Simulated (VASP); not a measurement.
A convergence study with VASP on Li (space group Im-3m): a few settings are varied, all else stays as given below, so the limit is that of these other settings.

```
Li
1.0
   -1.75023     1.75023     1.75023
    1.75023    -1.75023     1.75023
    1.75023     1.75023    -1.75023
Li
1
Cartesian
  0.00000   0.00000   0.00000
```

These are PBEsol GGA, VASP's PBE PAW potentials (set 64) (plane waves; VASP) values and carry that method's errors. The last row used: 400 eV cut-off, 21×21×21 Γ-centred mesh, Fermi-Dirac smearing of 0.010 eV, potentials Li_sv. E is the energy extrapolated to zero smearing. The cut-off is low for Li_sv, which treats the 1s electrons as valence, so the pressures hold a large Pulay stress that makes them too negative: read their change with SIGMA, not their absolute values.

```json
[
 {"setting": "SIGMA = 1.0", "E (eV/atom)": "-2.0555", "pressure (GPa)": "-1.73", "irreducible k-points": "286"},
 {"setting": "SIGMA = 0.5", "E (eV/atom)": "(withheld)", "pressure (GPa)": "(withheld)", "irreducible k-points": "286"},
 {"setting": "SIGMA = 0.3", "E (eV/atom)": "-1.9776", "pressure (GPa)": "-3.62", "irreducible k-points": "286"},
 {"setting": "SIGMA = 0.2", "E (eV/atom)": "(withheld)", "pressure (GPa)": "(withheld)", "irreducible k-points": "286"},
 {"setting": "SIGMA = 0.1", "E (eV/atom)": "-1.9746", "pressure (GPa)": "-3.85", "irreducible k-points": "286"},
 {"setting": "SIGMA = 0.05", "E (eV/atom)": "-1.9745", "pressure (GPa)": "-3.87", "irreducible k-points": "286"},
 {"setting": "SIGMA = 0.02", "E (eV/atom)": "-1.9744", "pressure (GPa)": "-3.88", "irreducible k-points": "286"},
 {"setting": "SIGMA = 0.01", "E (eV/atom)": "-1.9743", "pressure (GPa)": "-3.88", "irreducible k-points": "286"}
]
```

Q: Fill in the missing entries.

A: 
- SIGMA = 0.2, E (eV/atom): -1.9753
- SIGMA = 0.2, pressure (GPa): -3.76
- SIGMA = 0.5, E (eV/atom): -1.9894
- SIGMA = 0.5, pressure (GPa): -3.23

Left out are rungs that failed or repeat a setting and relaxations that didn't move; long series are thinned to 24 rows.

The structure is a typed Li crystal (space group no. 229). The cell was not relaxed at this level.
